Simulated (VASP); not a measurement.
OSZICAR of a VASP run on VS2 (space group P-3m1):

### OSZICAR
```
       N       E                     dE             d eps       ncg     rms          rms(c)
DAV:   1     0.178512579168E+03    0.17851E+03   -0.11132E+04  3624   0.126E+03
DAV:   2    -0.144124009524E+02   -0.19292E+03   -0.19164E+03  4184   0.367E+02
DAV:   3    -0.252516358530E+02   -0.10839E+02   -0.10575E+02  4328   0.812E+01
DAV:   4    -0.254110867483E+02   -0.15945E+00   -0.15931E+00  4448   0.106E+01
DAV:   5    -0.254129738859E+02   -0.18871E-02   -0.18870E-02  4608   0.118E+00    0.274E+01
DAV:   6    -0.268644184765E+02   -0.14514E+01   -0.89148E+01  4424   0.665E+01    0.221E+01
DAV:   7    -0.230860544379E+02    0.37784E+01   -0.89597E+01  4784   0.688E+01    0.124E+01
DAV:   8    -0.222870440966E+02    0.79901E+00   -0.46489E+00  4328   0.167E+01    0.341E+00
DAV:   9    -0.222271224868E+02    0.59922E-01   -0.51756E-01  4736   0.499E+00    0.957E-01
DAV:  10    -0.222243057336E+02    0.28168E-02   -0.12027E-02  3680   0.942E-01    0.215E-01
DAV:  11    -0.222242555242E+02    0.50209E-04   -0.67274E-04  4856   0.205E-01    0.997E-02
DAV:  12    -0.222242246936E+02    0.30831E-04   -0.19622E-04  4024   0.853E-02    0.299E-02
DAV:  13    -0.222242240754E+02    0.61815E-06   -0.41231E-05  4512   0.482E-02    0.176E-02
DAV:  14    -0.222242205070E+02    0.35684E-05   -0.11189E-05  4440   0.287E-02    0.479E-03
DAV:  15    -0.222242203692E+02    0.13780E-06   -0.39771E-07  3784   0.580E-03    0.203E-03
DAV:  16    -0.222242202864E+02    0.82765E-07   -0.25478E-07  2728   0.391E-03
   1 F= -.22224220E+02 E0= -.22224220E+02  d E =0.000000E+00
```

**Question.** Which electronic solver shows in the log?

**Answer.** It is blocked Davidson (ALGO = Normal, or the opening steps of other solvers). The INCAR had ALGO = Normal.

**Question.** How was spin treated?

**Answer.** Without spin polarisation: there is no mag entry.

**Question.** Can the final energy be trusted as converged?

**Answer.** The run converged. It stopped with EDIFF = 1E-7, NELM = 100 (LDA (Ceperley-Alder, Perdew-Zunger), plane waves, VASP's LDA PAW potentials (set 64)).

The structure comes from a computed database's VS2 entry (P-3m1); how it stands against other phases isn't given here. It was relaxed first, which changed the volume by -16 %. The run is not spin-polarised, so no magnetic state was tried. The electron count is odd and the run is not spin-polarised, which forces a metal.
